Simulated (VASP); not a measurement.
Calculation: PBE GGA, VASP's PBE PAW potentials (set 64) (plane waves; VASP).

VASP input:

File POSCAR:
```
Cs(100) slab
1.0
  6.1495753568   0.0000000000   0.0000000000
  0.0000000000   6.1495753568   0.0000000000
  0.0000000000   0.0000000000  27.4210573287
Cs
4
Cart
  3.0747876784   0.0000000000   9.0983342427
  0.0000000000   3.0747876784  12.1731396642
  3.0747876784   0.0000000000  15.2479176645
  0.0000000000   3.0747876784  18.3227230860
```

### INCAR
```
SYSTEM = Cs(100) slab
PREC = Normal
ENCUT = 400
EDIFF = 1E-5
NELM = 100
ALGO = Normal
LREAL = .FALSE.
LASPH = .TRUE.
ISMEAR = 1
SIGMA = 0.1
GGA = PE
LMAXMIX = 4
LWAVE = .TRUE.
LCHARG = .FALSE.
NELMIN = 4
LDIPOL = .TRUE.
IDIPOL = 3
DIPOL = 0.5 0.5 0.5
IBRION = 2
ISIF = 2
NSW = 50
EDIFFG = -0.03
```

**KPOINTS**
```
Automatic mesh
0
Gamma
  5 5 1
```

POTCAR, in this order: Cs_sv (PBE.64 set). Program: vasp_std.

The resulting files:

File OSZICAR:
```
       N       E                     dE             d eps       ncg     rms          rms(c)
DAV:   1     0.302286611362E+03    0.30229E+03   -0.95851E+03   304   0.871E+02
DAV:   2     0.633857167061E+02   -0.23890E+03   -0.23570E+03   418   0.182E+02
DAV:   3     0.136471602166E+00   -0.63249E+02   -0.62899E+02   306   0.928E+01
DAV:   4    -0.316093432973E+01   -0.32974E+01   -0.32961E+01   324   0.266E+01
DAV:   5    -0.319473024056E+01   -0.33796E-01   -0.33794E-01   324   0.287E+00    0.583E-01
DAV:   6    -0.306283404595E+01    0.13190E+00   -0.47656E-01   324   0.161E+00    0.325E-01
DAV:   7    -0.304937191867E+01    0.13462E-01   -0.99016E-02   330   0.780E-01    0.225E-01
DAV:   8    -0.304673344080E+01    0.26385E-02   -0.17532E-02   300   0.492E-01    0.922E-02
DAV:   9    -0.304564940647E+01    0.10840E-02   -0.70378E-03   324   0.256E-01    0.570E-02
DAV:  10    -0.304644695158E+01   -0.79755E-03   -0.79185E-04   288   0.109E-01    0.291E-02
DAV:  11    -0.304701084845E+01   -0.56390E-03   -0.73774E-04   294   0.762E-02    0.231E-02
DAV:  12    -0.304751897257E+01   -0.50812E-03   -0.40375E-04   288   0.574E-02    0.941E-03
DAV:  13    -0.304757212085E+01   -0.53148E-04   -0.11891E-04   242   0.245E-02    0.685E-03
DAV:  14    -0.304764045201E+01   -0.68331E-04   -0.51962E-05   192   0.192E-02    0.313E-03
DAV:  15    -0.304765681359E+01   -0.16362E-04   -0.78826E-06   216   0.814E-03    0.248E-03
DAV:  16    -0.304767945024E+01   -0.22637E-04   -0.15467E-05   204   0.848E-03    0.109E-03
DAV:  17    -0.304768569304E+01   -0.62428E-05   -0.32543E-06   204   0.483E-03
   1 F= -.30476857E+01 E0= -.30488001E+01  d E =-.304769E+01
```

**OUTCAR**
```
------------------------ aborting loop because EDIFF is reached ----------------------------------------
  FORCE on cell =-STRESS in cart. coord.  units (eV):
  Direction    XX          YY          ZZ          XY          YZ          ZX
  --------------------------------------------------------------------------------------
  Total       -0.4571517     -0.4571517      0.1676389      0.0000000      0.0000000      0.0000000
  in kB       -0.7063118     -0.7063118      0.2590067      0.0000000      0.0000000      0.0000000
  external PRESSURE =      -0.3845390 kB  Pullay stress =       0.0000000 kB
  volume of cell :     1036.99
      direct lattice vectors                 reciprocal lattice vectors
     6.149575357  0.000000000  0.000000000     0.162612854  0.000000000  0.000000000
     0.000000000  6.149575357  0.000000000     0.000000000  0.162612854  0.000000000
     0.000000000  0.000000000 27.421057329     0.000000000  0.000000000  0.036468324
 POSITION                                       TOTAL-FORCE (eV/Angst)
 -----------------------------------------------------------------------------------
      3.07479      0.00000      9.09833        -0.000000     -0.000000     -0.023685
      0.00000      3.07479     12.17314         0.000000     -0.000000      0.005312
      3.07479      0.00000     15.24792        -0.000000     -0.000000     -0.005312
      0.00000      3.07479     18.32272        -0.000000      0.000000      0.023685
 -----------------------------------------------------------------------------------
    total drift:                                0.000000      0.000000      0.000000
  FREE ENERGIE OF THE ION-ELECTRON SYSTEM (eV)
  ---------------------------------------------------
  free  energy   TOTEN  =        -3.0476856930 eV

  energy  without entropy=       -3.0510288522  energy(sigma->0) =       -3.04880008

 reached required accuracy - stopping structural energy minimisation
```
(Selected blocks of OUTCAR.)

The cell is a thin slab with vacuum, built from Cs (bcc): (100) face.
